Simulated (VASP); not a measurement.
Method: revTPSS meta-GGA, VASP's PBE PAW potentials (set 64) (plane waves; VASP).

Input for VASP

POSCAR:
```
TiN
1.0
  0.0000000000   2.1200000000   2.1200000000
  2.1200000000   0.0000000000   2.1200000000
  2.1200000000   2.1200000000   0.0000000000
Ti N
1 1
Cart
  0.0000000000   0.0000000000   0.0000000000
  2.1200000000   2.1200000000   2.1200000000
```

KPOINTS:
```
Automatic
0
G
  13 13 13
0 0 0
```

**INCAR**
```
SYSTEM = TiN
PREC = Accurate
ENCUT = 520
EDIFF = 1E-6
NELM = 100
ALGO = Normal
LREAL = .FALSE.
LASPH = .TRUE.
ISMEAR = 1
SIGMA = 0.1
METAGGA = RTPSS
LMIXTAU = .TRUE.
LMAXMIX = 4
LWAVE = .FALSE.
LCHARG = .FALSE.
IBRION = 2
ISIF = 3
NSW = 60
EDIFFG = -0.01
```

POTCAR, in this order: Ti_sv N (PBE.64 set). Program: vasp_std.

What VASP printed:

### OSZICAR
```
       N       E                     dE             d eps       ncg     rms          rms(c)
DAV:   1     0.271779815765E+03    0.27178E+03   -0.25535E+07  2016   0.401E+07
DAV:   2    -0.756171491258E+04   -0.78335E+04   -0.75869E+04  3512   0.147E+03
DAV:   3    -0.240435352316E+04    0.51574E+04   -0.23426E+04  3408   0.248E+03
DAV:   4    -0.169493475808E+04    0.70942E+03   -0.17691E+04  3640   0.764E+02
DAV:   5    -0.238724816151E+03    0.14562E+04   -0.25775E+03  3604   0.633E+02    0.419E+01
DAV:   6    -0.159356788672E+02    0.22279E+03   -0.64708E+02  2348   0.160E+02    0.905E+00
DAV:   7    -0.207973825435E+02   -0.48617E+01   -0.27435E+01  2756   0.644E+01    0.717E+00
DAV:   8    -0.205617725495E+02    0.23561E+00   -0.36747E+00  2440   0.160E+01    0.297E+00
DAV:   9    -0.205467571036E+02    0.15015E-01   -0.86461E-01  2560   0.113E+01    0.197E+00
DAV:  10    -0.208237482774E+02   -0.27699E+00   -0.31098E-01  2136   0.795E+00    0.232E-01
DAV:  11    -0.208358643122E+02   -0.12116E-01   -0.60001E-02  2656   0.146E+00    0.534E-01
DAV:  12    -0.208352986950E+02    0.56562E-03   -0.49677E-02  2588   0.154E+00    0.727E-01
DAV:  13    -0.208346851274E+02    0.61357E-03   -0.30541E-03  2548   0.618E-01    0.572E-01
DAV:  14    -0.208346554981E+02    0.29629E-04   -0.35335E-02  2464   0.119E+00    0.123E-01
DAV:  15    -0.208348216402E+02   -0.16614E-03   -0.11511E-03  2132   0.464E-01    0.389E-02
DAV:  16    -0.208349517563E+02   -0.13012E-03   -0.32904E-04  2844   0.155E-01    0.557E-02
DAV:  17    -0.208349096356E+02    0.42121E-04   -0.12720E-04  2636   0.113E-01    0.187E-02
DAV:  18    -0.208349366883E+02   -0.27053E-04   -0.14208E-05  2296   0.570E-02    0.131E-02
DAV:  19    -0.208349415417E+02   -0.48534E-05   -0.61599E-06  2424   0.246E-02    0.865E-03
DAV:  20    -0.208349411309E+02    0.41080E-06   -0.52902E-07  1036   0.101E-02
   1 F= -.20834941E+02 E0= -.20834689E+02  d E =-.208349E+02
```

File OUTCAR:
```
------------------------ aborting loop because EDIFF is reached ----------------------------------------
  FORCE on cell =-STRESS in cart. coord.  units (eV):
  Direction    XX          YY          ZZ          XY          YZ          ZX
  --------------------------------------------------------------------------------------
  Total       -0.0063813     -0.0063813     -0.0063813      0.0000000      0.0000000      0.0000000
  in kB       -0.5365149     -0.5365149     -0.5365149      0.0000000      0.0000000      0.0000000
  external PRESSURE =      -0.5365149 kB  Pullay stress =       0.0000000 kB
  volume of cell :       19.06
      direct lattice vectors                 reciprocal lattice vectors
     0.000000000  2.120000000  2.120000000    -0.235849057  0.235849057  0.235849057
     2.120000000  0.000000000  2.120000000     0.235849057 -0.235849057  0.235849057
     2.120000000  2.120000000  0.000000000     0.235849057  0.235849057 -0.235849057
 POSITION                                       TOTAL-FORCE (eV/Angst)
 -----------------------------------------------------------------------------------
      0.00000      0.00000      0.00000        -0.000000      0.000000     -0.000000
      2.12000      2.12000      2.12000         0.000000     -0.000000      0.000000
 -----------------------------------------------------------------------------------
    total drift:                                0.000000     -0.000000     -0.000000
  FREE ENERGIE OF THE ION-ELECTRON SYSTEM (eV)
  ---------------------------------------------------
  free  energy   TOTEN  =       -20.8349411309 eV

  energy  without entropy=      -20.8341861525  energy(sigma->0) =      -20.83468947

 reached required accuracy - stopping structural energy minimisation
```
(Selected blocks of OUTCAR.)

The compound is TiN in the rock salt structure. The cell was not relaxed at this level. The electron count is odd and the run is not spin-polarised, which forces a metal.
